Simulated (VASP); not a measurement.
# SrAs4Rh6 (P1) in VASP: notebook, part 2 of 2

VASP 6.6.1. The steps go on from the part before.

### 4 Single point, PBE

INCAR

```
ALGO = Normal
EDIFF = 1E-7
ENCUT = 520
GGA = PE
ISIF = 2
ISMEAR = -1
LASPH = True
LCHARG = False
LREAL = False
LWAVE = False
NBANDS = 71
NELM = 100
PREC = Accurate
SIGMA = 0.1
```

KPOINTS

```
k-points
0
Gamma
  3 3 4
```

POSCAR

```
SrAs4Rh6
1.0
    7.2075860000     -0.0169400000     -0.1736720000
   -3.6184640000      6.2944250000     -0.0098570000
   -0.0920360000     -0.0591690000      3.7477360000
Sr As Rh
1 4 6
Direct
    0.9899258799      0.9976459076      0.9991211236
    0.8076155667      0.1908455115      0.5040097208
    0.3883656755      0.1978882135      0.5188798858
    0.8112027407      0.6162465277      0.5020496493
    0.3321043905      0.6651784919      1.0039933171
    0.5336657472      0.4689210026     -0.0009669966
    0.9279261038      0.4659270737     -0.0079441494
    0.5407601407      0.0677298008      1.0020901973
    0.2075358721      0.8047146259      0.4794943513
    0.5914082343      0.7903390863      0.5111062848
    0.1918249364      0.3955865925      0.4948811542
```

Potentials or basis: VASP PAW PBE potentials, release 64 (Sr_sv, As, Rh_pv).

Command:

```
$ cat potpaw_PBE.64/Sr_sv/POTCAR potpaw_PBE.64/As/POTCAR potpaw_PBE.64/Rh_pv/POTCAR > POTCAR
$ mpirun -np 1 vasp_std > vasp.out
```

OUTCAR:

```text
EDIFF = 1E-7
   ENCUT = 520
   GGA = PE
   ISIF = 2
   ISMEAR = -1
   LASPH = True
   LREAL = False
   NELM = 100
   PREC = Accurate

 ion  position               nearest neighbor table
   1  0.990  0.998  0.999-   2 2.96   4 2.99  10 3.00   2 3.06  11 3.07   3 3.07   4 3.10   9 3.10
                             3 3.15  11 3.18  10 3.23   9 3.27   8 3.52   6 3.59   7 3.64   7 3.66
   2  0.808  0.191  0.504-  11 2.40   8 2.44   7 2.49  10 2.52   8 2.57   7 2.62   1 2.96   1 3.06

   3  0.388  0.198  0.519-   6 2.44  11 2.47   9 2.48   8 2.50   6 2.63   8 2.66   1 3.07   1 3.15

   4  0.811  0.616  0.502-   7 2.46  10 2.47   9 2.48   6 2.49   7 2.57   6 2.62   1 2.99   1 3.10

   5  0.332  0.665  0.004-  10 2.43   9 2.46   6 2.49  11 2.51   7 2.52  10 2.53   8 2.53   9 2.54
                            11 2.54
   6  0.534  0.469  0.999-   3 2.44   4 2.49   5 2.49   4 2.62   3 2.63  10 2.84   7 2.85  11 2.86
                            10 2.87   8 2.94  11 2.99   1 3.59   1 3.70
   7  0.928  0.466  0.992-   4 2.46   2 2.49   5 2.52   4 2.57   2 2.62  11 2.84   8 2.84   9 2.85
                             6 2.85  11 2.94   9 3.04   1 3.64   1 3.66
   8  0.541  0.068  0.002-   2 2.44   3 2.50   5 2.53   2 2.57   3 2.66   7 2.84   9 2.86  10 2.89
                             9 2.91  10 2.92   6 2.94   1 3.52   1 3.74
   9  0.208  0.805  0.479-   5 2.46   3 2.48   4 2.48   5 2.54  10 2.82   7 2.85   8 2.86   8 2.91
                            11 2.92   7 3.04   1 3.10   1 3.27
  10  0.591  0.790  0.511-   5 2.43   4 2.47   2 2.52   5 2.53   9 2.82   6 2.84   6 2.87  11 2.87
                             8 2.89   8 2.92   1 3.00   1 3.23
  11  0.192  0.396  0.495-   2 2.40   3 2.47   5 2.51   5 2.54   7 2.84   6 2.86  10 2.87   9 2.92
                             7 2.94   6 2.99   1 3.07   1 3.18

  LATTYP: Found a triclinic cell.
 ALAT       =     7.2334153448
 B/A-ratio  =     1.0037282398
 C/A-ratio  =     0.5183350683
 COS(alpha) =     0.0028046600
 COS(beta)  =     0.0512372604
 COS(gamma) =     0.5051254474

  Lattice vectors:

 A1 = (  -3.5891220000,  -6.2774850000,   0.1835290000)
 A2 = (   3.6184640000,  -6.2944250000,   0.0098570000)
 A3 = (  -0.0920360000,  -0.0591690000,   3.7477360000)

Analysis of symmetry for initial positions (statically):
=====================================================================
 Subroutine PRICEL returns:
 Original cell was already a primitive cell.

 Routine SETGRP: Setting up the symmetry group for a
 triclinic supercell.

 Subroutine GETGRP returns: Found  1 space group operations
 (whereof  1 operations were pure point group operations)
 out of a pool of  2 trial point group operations.

The static configuration has the point symmetry C_1 .

Analysis of symmetry for dynamics (positions and initial velocities):
=====================================================================
 Subroutine PRICEL returns:
 Original cell was already a primitive cell.

 Routine SETGRP: Setting up the symmetry group for a
 triclinic supercell.

 Subroutine GETGRP returns: Found  1 space group operations
 (whereof  1 operations were pure point group operations)
 out of a pool of  2 trial point group operations.

The dynamic configuration has the point symmetry C_1 .

 Subroutine INISYM returns: Found  1 space group operations
 (whereof  1 operations are pure point group operations),
[... 91 lines left out ...]
   number of dos      NEDOS =    301   number of ions     NIONS =     11
   total plane-waves  NPLWV =  81648
   dimension x,y,z NGX =    54 NGY =   54 NGZ =   28
   dimension x,y,z NGXF=   108 NGYF=  108 NGZF=   56
   ions per type =               1   4   6
   NGX,Y,Z   is equivalent  to a cutoff of  12.45, 12.36, 12.42 a.u.
   NGXF,Y,Z  is equivalent  to a cutoff of  24.90, 24.73, 24.83 a.u.
 SYSTEM =  unknown system
   PREC   = accura    normal or accurate (medium, high low for compatibility)
   ISTART =      0    job   : 0-new  1-cont  2-samecut
   ICHARG =      2    charge: 1-file 2-atom 10-const
   ISPIN  =      1    spin polarized calculation?
   LNONCOLLINEAR =      F non collinear calculations
   LSORBIT =      F    spin-orbit coupling
   LASPH  =      T    aspherical Exc in radial PAW
   ENCUT  =  520.0 eV  38.22 Ry    6.18 a.u.  13.41 13.50  6.97*2*pi/ulx,y,z
   NELM   =    100;   NELMIN=  2; NELMDL= -5     # of ELM steps
   EDIFF  = 0.1E-06   stopping-criterion for ELM
   LREAL  =      F    real-space projection
   EDIFFG = 0.1E-05   stopping-criterion for IOM
   NSW    =      0    number of steps for IOM
   IBRION =     -1    ionic relax: 0-MD 1-quasi-New 2-CG
   NFREE  =      0    steps in history (QN), initial steepest desc. (CG)
   ISIF   =      2    stress and relaxation
   ISYM   =      2    0-nonsym 1-usesym 2-fastsym
   POTIM  = 0.5000    time-step for ionic-motion
   TEBEG  =    0.0;   TEEND  =   0.0 temperature during run
   PSTRESS=    0.0 pullay stress
   NELECT =     120.0000    total number of electrons
   NUPDOWN=      -1.0000    fix difference up-down
   EMIN   =  10.00;   EMAX   =-10.00  energy-range for DOS
   EFERMI =   0.00;   METHOD = LEGACY
   ISMEAR =    -1;   SIGMA  =   0.10  broadening in eV -4-tet -1-fermi 0-gaus
   EFERMI_NEDOS =   21; number of points for ismear=-14 and -15
   IALGO  =     38    algorithm
   IMIX   =      4    mixing-type and parameters
     AMIX     =   0.40;   BMIX     =  1.00
     AMIX_MAG =   1.60;   BMIX_MAG =  1.00
  volume/ion in A,a.u.               =      15.42       104.08
  Fermi-wavevector in a.u.,A,eV,Ry     =   1.458637  2.756424 28.948042  2.127621
  Thomas-Fermi vector in A             =   2.575298
   LORBIT       =      0    0 simple, 1 ext, 2 COOP (PROOUT), +10 PAW based schemes
   GGA     = PE    functional components
   LHFCALC =     F    Hartree Fock is set to
   AEXX    =    0.0000 exact exchange contribution
   IVDW    =     0    specifies the selected vdW correction
   LEPSILON=     F    determine dielectric tensor
   LRPA    =     F    only Hartree local field effects (RPA)
 non-spin polarized calculation
  energy-cutoff  :      520.00
  volume of cell :      169.65
 maximum number of plane-waves:      4592
 NGX is ok and might be reduce to    54
   NGX = 27   NGY = 27   NGZ = 13

 number of electron     119.9999999 magnetization

 Free energy of the ion-electron system (eV)
  ---------------------------------------------------
  ext. energy  EPLUGINS =         0.00000000
  ---------------------------------------------------
  free energy    TOTEN  =       -70.15671926 eV

  energy without entropy =      -69.99825847  energy(sigma->0) =      -70.07748887

 E-fermi :   9.7808     XC(G=0): -12.5154

 val. band max:        9.7410268906   @ k =  -0.3333   0.3333  -0.0000
 cond. band min:       9.7875996128   @ k =   0.3333  -0.0000   0.0000
 fundamental gap:      0.0465727222
 Fermi energy:         9.7808374431

 k-point     1 :       0.0000    0.0000    0.0000
  band No.  band energies     occupation
      1     -36.9453      2.00000
      2     -36.9415      2.00000
      3     -36.9202      2.00000
      4     -36.8902      2.00000
      5     -36.8622      2.00000
      6     -36.8301      2.00000
[... 1395 lines left out ...]
     70      14.3701      0.00000
     71      14.6589      0.00000

------------------------ aborting loop because EDIFF is reached ----------------------------------------

  FORCE on cell =-STRESS in cart. coord.  units (eV):
  Direction    XX          YY          ZZ          XY          YZ          ZX
  --------------------------------------------------------------------------------------
  -------------------------------------------------------------------------------------
  Total       10.4005651      8.6720453     13.2567339      0.6719006      3.0024383      4.2599666
  in kB       98.2207387     81.8969627    125.1937924      6.3452870     28.3543927     40.2302238
  external PRESSURE =     101.7704979 kB  Pullay stress =       0.0000000 kB

 VOLUME and BASIS-vectors are now :
 -----------------------------------------------------------------------------
  energy-cutoff  :      520.00
  volume of cell :      169.65
      direct lattice vectors                 reciprocal lattice vectors
     7.207586000 -0.016940000 -0.173672000     0.139043276  0.079938864  0.004676661
    -3.618464000  6.294425000 -0.009857000     0.000434783  0.159124640  0.002522926
    -0.092036000 -0.059169000  3.747736000     0.006444480  0.004122925  0.267051114

 POSITION                                       TOTAL-FORCE (eV/Angst)
 -----------------------------------------------------------------------------------
      3.43307      6.20372      3.56269         0.486761      0.006178      0.261690
      5.08400      1.15776      1.74675        -0.171924     -0.290989     -0.176998
      2.03537      1.20831      1.87523        -0.311618     -0.451637     -0.745632
      3.57074      3.83547      1.73459         0.016303      0.259291     -0.293477
     -0.01362      4.18105     -0.04927        -0.226646     -0.045823     -0.505108
      2.05772      2.88344      3.64681         0.190555     -0.368131      0.512955
      4.91086      2.85833      3.55222         0.061179      0.099172      0.034435
      3.65231      0.41704     -0.08675        -0.243911      0.148497      0.203746
     -1.46013      5.03333      1.75304        -0.280128     -0.091805      0.565406
      1.35577      4.93447      1.80499         0.144943      0.357533      0.027163
     -0.09437      2.45746      1.81747         0.334486      0.377716      0.115821
 -----------------------------------------------------------------------------------
    total drift:                                0.000246      0.000777      0.000244

  FREE ENERGIE OF THE ION-ELECTRON SYSTEM (eV)
  ---------------------------------------------------
  free  energy   TOTEN  =       -70.1567192625 eV

  energy  without entropy=      -69.9982584678  energy(sigma->0) =      -70.07748887
```

It took 3.5 min on 1 thread of AMD EPYC 9R45 (Zen 5), shared host; peak memory 0.35 GiB.

What came out:

```yaml
Free_energy: -70.1567 eV
Pressure: 10.2 GPa
Largest_force: 0.926 eV/Å
Band_gap_on_the_k_mesh: zero (band 60 reaches 9.85 eV, above the bottom of band 61 at 9.15 eV)
```

Forces on the atoms (eV/Å):
```
Sr   0.487  0.006  0.262
As  -0.172 -0.291 -0.177
As  -0.312 -0.452 -0.746
As   0.016  0.259 -0.293
As  -0.227 -0.046 -0.505
Rh   0.191 -0.368  0.513
Rh   0.061  0.099  0.034
Rh  -0.244  0.148  0.204
Rh  -0.280 -0.092  0.565
Rh   0.145  0.358  0.027
Rh   0.334  0.378  0.116
```

Levels at points of the mesh, in eV from the Fermi level:
| k point | band 57 | band 58 | band 59 | band 60 | band 61 | band 62 | band 63 | band 64 |
| --- | --- | --- | --- | --- | --- | --- | --- | --- |
| (0.00, 0.00, 0.00) | -1.06 | -0.85 | -0.81 | -0.66 | 0.90 | 1.04 | 1.43 | 1.65 |
| (0.00, 0.00, 0.50) | -1.49 | -1.31 | -1.12 | -0.81 | -0.63 | -0.30 | 0.77 | 0.92 |

Caveat: the k points lie up to 0.42 Å⁻¹ apart.
